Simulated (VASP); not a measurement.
Data:

```xyz
2
Lattice="1.4642 -2.5361 0.0000 1.4642 2.5361 0.0000 0.0000 0.0000 4.6423" Properties=species:S:1:pos:R:3 pbc="T T T"
Ti     1.4642     0.8454     1.1606
Ti     1.4642    -0.8454     3.4817
```

The numbers are results of PBE GGA, VASP's PBE PAW potentials (set 64) (plane waves; VASP), not measurements. Numerical set-up: 480 eV cut-off, 18×18×10 Γ-centred mesh, first-order Methfessel-Paxton smearing of 0.10 eV, potentials Ti_sv.

Each row applies one change to this cell, which was relaxed at other settings and keeps the small stress of the first row; at a fixed cut-off the stress holds a Pulay part, so it need not integrate to ΔE exactly. Stress is in GPa, positive when the cell is compressed.

```tsv
change	ΔE (meV/atom)	σxx	σyy	σzz	largest shear component, with its sign (GPa)	largest force (eV/Å)
none	0.0	0.61	0.61	0.38	0.00	0.000
uniaxial strain of +0.5 % along x with the ions relaxed	-0.2	-0.29	0.20	0.01	0.00	0.000
uniaxial strain of -0.5 % along x with the ions relaxed	0.7	1.54	1.02	0.74	0.00	0.000
uniaxial strain of +1.0 % along x with the ions relaxed	0.1	-1.14	-0.21	-0.35	0.00	0.000
uniaxial strain of -1.0 % along x with the ions relaxed	1.9	2.50	1.44	1.11	0.00	0.000
uniaxial strain of +1.5 % along x with the ions relaxed	0.8	-1.97	-0.61	-0.72	0.00	0.000
uniaxial strain of -1.5 % along x with the ions relaxed	3.7	3.49	1.86	1.48	0.00	0.000
uniaxial strain of +2.0 % along x with the ions relaxed	2.0	-2.75	-1.00	-1.08	0.00	0.000
uniaxial strain of -2.0 % along x with the ions relaxed	6.0	4.52	2.30	1.86	0.00	0.000
uniaxial strain of +2.5 % along x with the ions relaxed	3.7	-3.51	-1.39	-1.46	0.00	0.000
uniaxial strain of -2.5 % along x with the ions relaxed	8.8	5.56	2.74	2.25	0.00	0.000
uniaxial strain of +3.0 % along x with the ions relaxed	5.7	-4.23	-1.79	-1.83	0.00	0.001
uniaxial strain of -3.0 % along x with the ions relaxed	12.3	6.63	3.20	2.65	0.00	0.000
```

Failed runs are left out, and for metals the shear rows, which the mesh's noise covers.

The compound is Ti in the hcp structure.
